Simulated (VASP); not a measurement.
# CsZn4As3 (P1) in VASP: single point with PBEsol

Aim: the single point of CsZn4As3 with PBEsol.

Program: VASP 6.6.1. These are calculated values, not measurements. Logs are shortened: lines on timing, memory, paths and dates and some standing lists are left out, and cuts for length are marked.

## (1) The cell of the first run

The typed cell holds 8 atoms: a = 4.145 Å, b = 4.145 Å, c = 10.290 Å, α = 90.00°, β = 90.00°, γ = 90.00°.

## (2) Single point, PBEsol

The input, INCAR:

```
SYSTEM = CsZn4As3
ALGO = Normal
EDIFF = 1E-6
ENCUT = 400
GGA = PS
GGA_COMPAT = .False.
ISIF = 2
ISMEAR = -1
LASPH = .True.
LCHARG = .False.
LREAL = .False.
LWAVE = .False.
NBANDS = 46
NELM = 120
PREC = Accurate
SIGMA = 0.1
```

The input, KPOINTS:

```
k-points
0
Gamma
  4 4 2
  0 0 0
```

The input, POSCAR:

```
CsZn4As3
1.0
    4.1453360000      0.0000000000      0.0000000000
    0.0000000000      4.1453360000      0.0000000000
    0.0000000000      0.0000000000     10.2903000000
Cs Zn As
1 4 3
Direct
    0.0030981807     -0.0034026192      0.5000861005
    0.0069092107      0.4929759614      0.1603961012
    0.5118195485     -0.0041844618      0.1506187380
   -0.0097456515      0.4966552772      0.8395951527
    0.4644405182      0.0024770007      0.8432886310
    0.5191347577      0.5138258998      0.2942706238
    0.5002525730      0.5039420206      0.7109973470
   -0.0074326906      0.0100315149      0.0037346822
```

Potentials or basis: VASP PAW PBE potentials, release 64 (Cs_sv, Zn, As).

Run with:

```
cat potpaw_PBE.64/Cs_sv/POTCAR potpaw_PBE.64/Zn/POTCAR potpaw_PBE.64/As/POTCAR > POTCAR
mpirun -np 1 vasp_std > vasp.out
```

OUTCAR:

```text
SYSTEM = CsZn4As3
   EDIFF = 1E-6
   ENCUT = 400
   GGA = PS
   ISIF = 2
   ISMEAR = -1
   LASPH = .True.
   LREAL = .False.
   NELM = 120
   PREC = Accurate

 ion  position               nearest neighbor table
   1  0.003  0.997  0.500-
   2  0.007  0.493  0.160-   6 2.45   6 2.53   8 2.57   8 2.68   3 2.91   3 2.93   3 2.94   3 2.96

   3  0.512  0.996  0.151-   6 2.49   8 2.50   6 2.61   8 2.63   2 2.91   2 2.93   2 2.94   2 2.96

   4  0.990  0.497  0.840-   7 2.42   7 2.49   8 2.63   8 2.72   5 2.84   5 2.87   5 2.99   5 3.02

   5  0.464  0.002  0.843-   7 2.48   7 2.49   8 2.56   8 2.74   4 2.84   4 2.87   4 2.99   4 3.02

   6  0.519  0.514  0.294-   2 2.45   3 2.49   2 2.53   3 2.61
   7  0.500  0.504  0.711-   4 2.42   5 2.48   5 2.49   4 2.49
   8  0.993  0.010  0.004-   3 2.50   5 2.56   2 2.57   3 2.63   4 2.63   2 2.68   4 2.72   5 2.74

  LATTYP: Found a simple tetragonal cell.
 ALAT       =     4.1453360000
 C/A-ratio  =     2.4823801979

  Lattice vectors:

 A1 = (   4.1453360000,   0.0000000000,   0.0000000000)
 A2 = (   0.0000000000,   4.1453360000,   0.0000000000)
 A3 = (   0.0000000000,   0.0000000000,  10.2903000000)

Analysis of symmetry for initial positions (statically):
=====================================================================
 Subroutine PRICEL returns:
 Original cell was already a primitive cell.

 Routine SETGRP: Setting up the symmetry group for a
 simple tetragonal supercell.

 Subroutine GETGRP returns: Found  1 space group operations
 (whereof  1 operations were pure point group operations)
 out of a pool of 16 trial point group operations.

The static configuration has the point symmetry C_1 .

Analysis of symmetry for dynamics (positions and initial velocities):
=====================================================================
 Subroutine PRICEL returns:
 Original cell was already a primitive cell.

 Routine SETGRP: Setting up the symmetry group for a
 simple tetragonal supercell.

 Subroutine GETGRP returns: Found  1 space group operations
 (whereof  1 operations were pure point group operations)
 out of a pool of 16 trial point group operations.

The dynamic configuration has the point symmetry C_1 .

 Subroutine INISYM returns: Found  1 space group operations
 (whereof  1 operations are pure point group operations),
 and found     1 'primitive' translations

----------------------------------------------------------------------------------------

                                     Primitive cell

  volume of cell :     176.8266

  direct lattice vectors                    reciprocal lattice vectors
     4.145336000  0.000000000  0.000000000     0.241234969  0.000000000  0.000000000
     0.000000000  4.145336000  0.000000000     0.000000000  0.241234969  0.000000000
     0.000000000  0.000000000 10.290300000     0.000000000  0.000000000  0.097178897

  length of vectors
     4.145336000  4.145336000 10.290300000     0.241234969  0.241234969  0.097178897

  position of ions in fractional coordinates (direct lattice)
     0.003098181  0.996597381  0.500086100
     0.006909211  0.492975961  0.160396101
     0.511819549  0.995815538  0.150618738
     0.990254349  0.496655277  0.839595153
     0.464440518  0.002477001  0.843288631
     0.519134758  0.513825900  0.294270624
     0.500252573  0.503942021  0.710997347
     0.992567309  0.010031515  0.003734682

  ion indices of the primitive-cell ions
   primitive index   ion index
                 1           1
                 2           2
                 3           3
                 4           4
                 5           5
                 6           6
                 7           7
                 8           8

----------------------------------------------------------------------------------------

 KPOINTS: k-points

Automatic generation of k-mesh.
 Grid dimensions read from file:
 generate k-points for:    4    4    2

 Generating k-lattice:

  Cartesian coordinates                     Fractional coordinates (reciprocal lattice)
     0.060308742  0.000000000  0.000000000     0.250000000  0.000000000  0.000000000
     0.000000000  0.060308742  0.000000000     0.000000000  0.250000000  0.000000000
     0.000000000  0.000000000  0.048589448     0.000000000  0.000000000  0.500000000

  Length of vectors
     0.060308742  0.060308742  0.048589448

  Shift w.r.t. Gamma in fractional coordinates (k-lattice)
     0.000000000  0.000000000  0.000000000

 Subroutine IBZKPT returns following result:
 ===========================================

 Found     20 irreducible k-points:

 Following reciprocal coordinates:
            Coordinates               Weight
  0.000000  0.000000  0.000000      1.000000
  0.250000  0.000000  0.000000      2.000000
  0.000000  0.250000  0.000000      2.000000
  0.500000  0.000000  0.000000      1.000000
  0.000000  0.500000  0.000000      1.000000
  0.250000  0.250000  0.000000      2.000000
[... 12 lines left out ...]
 -0.250000  0.500000  0.500000      2.000000
  0.500000  0.500000  0.500000      1.000000
   k-points           NKPTS =     20   k-points in BZ     NKDIM =     20   number of bands    NBANDS=     46
   number of dos      NEDOS =    301   number of ions     NIONS =      8
   total plane-waves  NPLWV =  54880
   dimension x,y,z NGX =    28 NGY =   28 NGZ =   70
   dimension x,y,z NGXF=    56 NGYF=   56 NGZF=  140
   ions per type =               1   4   3
   NGX,Y,Z   is equivalent  to a cutoff of  11.23, 11.23, 11.31 a.u.
   NGXF,Y,Z  is equivalent  to a cutoff of  22.46, 22.46, 22.62 a.u.
 SYSTEM =  CsZn4As3
   PREC   = accura    normal or accurate (medium, high low for compatibility)
   ISTART =      0    job   : 0-new  1-cont  2-samecut
   ICHARG =      2    charge: 1-file 2-atom 10-const
   ISPIN  =      1    spin polarized calculation?
   LNONCOLLINEAR =      F non collinear calculations
   LSORBIT =      F    spin-orbit coupling
   LASPH  =      T    aspherical Exc in radial PAW
   ENCUT  =  400.0 eV  29.40 Ry    5.42 a.u.   6.76  6.76 16.78*2*pi/ulx,y,z
   NELM   =    120;   NELMIN=  2; NELMDL= -5     # of ELM steps
   EDIFF  = 0.1E-05   stopping-criterion for ELM
   LREAL  =      F    real-space projection
   EDIFFG = 0.1E-04   stopping-criterion for IOM
   NSW    =      0    number of steps for IOM
   IBRION =     -1    ionic relax: 0-MD 1-quasi-New 2-CG
   NFREE  =      0    steps in history (QN), initial steepest desc. (CG)
   ISIF   =      2    stress and relaxation
   ISYM   =      2    0-nonsym 1-usesym 2-fastsym
   POTIM  = 0.5000    time-step for ionic-motion
   TEBEG  =    0.0;   TEEND  =   0.0 temperature during run
   PSTRESS=    0.0 pullay stress
   NELECT =      72.0000    total number of electrons
   NUPDOWN=      -1.0000    fix difference up-down
   EMIN   =  10.00;   EMAX   =-10.00  energy-range for DOS
   EFERMI =   0.00;   METHOD = LEGACY
   ISMEAR =    -1;   SIGMA  =   0.10  broadening in eV -4-tet -1-fermi 0-gaus
   EFERMI_NEDOS =   21; number of points for ismear=-14 and -15
   IALGO  =     38    algorithm
   IMIX   =      4    mixing-type and parameters
     AMIX     =   0.40;   BMIX     =  1.00
     AMIX_MAG =   1.60;   BMIX_MAG =  1.00
  volume/ion in A,a.u.               =      22.10       149.16
  Fermi-wavevector in a.u.,A,eV,Ry     =   1.213398  2.292989 20.032319  1.472334
  Thomas-Fermi vector in A             =   2.348851
   LORBIT       =      0    0 simple, 1 ext, 2 COOP (PROOUT), +10 PAW based schemes
   GGA     = PS    functional components
   LHFCALC =     F    Hartree Fock is set to
   AEXX    =    0.0000 exact exchange contribution
   IVDW    =     0    specifies the selected vdW correction
   LEPSILON=     F    determine dielectric tensor
   LRPA    =     F    only Hartree local field effects (RPA)
 non-spin polarized calculation
  energy-cutoff  :      400.00
  volume of cell :      176.83
 maximum number of plane-waves:      3257
   NGX = 13   NGY = 13   NGZ = 33

 number of electron      72.0000036 magnetization

 Free energy of the ion-electron system (eV)
  ---------------------------------------------------
  ext. energy  EPLUGINS =         0.00000000
  ---------------------------------------------------
  free energy    TOTEN  =       -24.53702269 eV

  energy without entropy =      -24.50603783  energy(sigma->0) =      -24.52153026

 E-fermi :   3.2516     XC(G=0):  -9.9923

 val. band max:        3.2030876595   @ k =   0.0000   0.0000   0.0000
 cond. band min:       3.2534532308   @ k =   0.0000   0.0000   0.0000
 fundamental gap:      0.0503655713
 Fermi energy:         3.2515561835

 k-point     1 :       0.0000    0.0000    0.0000
  band No.  band energies     occupation
      1     -18.9117      2.00000
      2      -9.3660      2.00000
      3      -8.5541      2.00000
      4      -7.7999      2.00000
      5      -5.6808      2.00000
      6      -5.4270      2.00000
[... 38 lines left out ...]
     45       7.5565      0.00000
     46       7.9132      0.00000

 k-point     2 :       0.2500    0.0000    0.0000
  band No.  band energies     occupation
      1     -18.8745      2.00000
      2      -9.0455      2.00000
      3      -8.2763      2.00000
      4      -7.8412      2.00000
      5      -5.8070      2.00000
      6      -5.7210      2.00000
[... 38 lines left out ...]
     45       7.6019      0.00000
     46       8.1212      0.00000

 k-point     3 :       0.0000    0.2500    0.0000
  band No.  band energies     occupation
      1     -18.8744      2.00000
      2      -9.0554      2.00000
      3      -8.2846      2.00000
      4      -7.8578      2.00000
      5      -5.8120      2.00000
      6      -5.7242      2.00000
[... 822 lines left out ...]
     45       8.7349      0.00000
     46       8.8309      0.00000

 k-point    20 :       0.5000    0.5000    0.5000
  band No.  band energies     occupation
      1     -18.7678      2.00000
      2      -8.0859      2.00000
      3      -7.6049      2.00000
      4      -7.3250      2.00000
      5      -6.1996      2.00000
      6      -6.1881      2.00000
[... 38 lines left out ...]
     45      10.7831      0.00000
     46      10.7985      0.00000

------------------------ aborting loop because EDIFF is reached ----------------------------------------

  FORCE on cell =-STRESS in cart. coord.  units (eV):
  Direction    XX          YY          ZZ          XY          YZ          ZX
  --------------------------------------------------------------------------------------
  -------------------------------------------------------------------------------------
  Total        1.5393671      0.3915277     -0.1177274     -0.0230389     -0.2120901     -0.5511192
  in kB       13.9477862      3.5475254     -1.0666957     -0.2087489     -1.9216908     -4.9935406
  external PRESSURE =       5.4762053 kB  Pullay stress =       0.0000000 kB

 VOLUME and BASIS-vectors are now :
 -----------------------------------------------------------------------------
  energy-cutoff  :      400.00
  volume of cell :      176.83
      direct lattice vectors                 reciprocal lattice vectors
     4.145336000  0.000000000  0.000000000     0.241234969  0.000000000  0.000000000
     0.000000000  4.145336000  0.000000000     0.000000000  0.241234969  0.000000000
     0.000000000  0.000000000 10.290300000     0.000000000  0.000000000  0.097178897

 POSITION                                       TOTAL-FORCE (eV/Angst)
 -----------------------------------------------------------------------------------
      0.01284      4.13123      5.14604         0.027495      0.064061     -0.029740
      0.02864      2.04355      1.65052         0.294779      0.071445      0.022176
      2.12166      4.12799      1.54991        -0.297478      0.206999      0.349197
      4.10494      2.05880      8.63969         0.112196      0.033800      0.343667
      1.92526      0.01027      8.67769         0.227913     -0.002351      0.097688
      2.15199      2.12998      3.02813        -0.264442     -0.266660     -0.395445
      2.07371      2.08901      7.31638        -0.135338     -0.014375     -0.056799
      4.11453      0.04158      0.03843         0.034874     -0.092919     -0.330744
 -----------------------------------------------------------------------------------
    total drift:                                0.002285     -0.005283      0.000556

  FREE ENERGIE OF THE ION-ELECTRON SYSTEM (eV)
  ---------------------------------------------------
  free  energy   TOTEN  =       -24.5370226917 eV

  energy  without entropy=      -24.5060378265  energy(sigma->0) =      -24.52153026
```

It took 2.1 min on 1 thread of Intel Xeon 8481C, shared host; peak memory 0.27 GiB.

Results:

| Item | Value |
| --- | --- |
| Free energy | -24.5370 eV |
| Pressure | 0.5 GPa |
| Largest force | 0.545 eV/Å |
| Band gap on the k mesh | zero (bands 36 and 37 overlap by 0.04 eV) |

Forces in eV/Å, atoms in the order of the input:
```
Cs   0.027  0.064 -0.030
Zn   0.295  0.071  0.022
Zn  -0.297  0.207  0.349
Zn   0.112  0.034  0.344
Zn   0.228 -0.002  0.098
As  -0.264 -0.267 -0.395
As  -0.135 -0.014 -0.057
As   0.035 -0.093 -0.331
```

Caveat: the k points lie up to 0.38 Å⁻¹ apart; semilocal functionals underestimate gaps, and a narrow one can read as zero; the PAW data sets were made with another functional, which shifts forces and pressure a little; spin-orbit coupling is left out, which moves the levels of the heavy elements.

The gap in the log of VASP goes by the Fermi energy; the results here count the filled bands.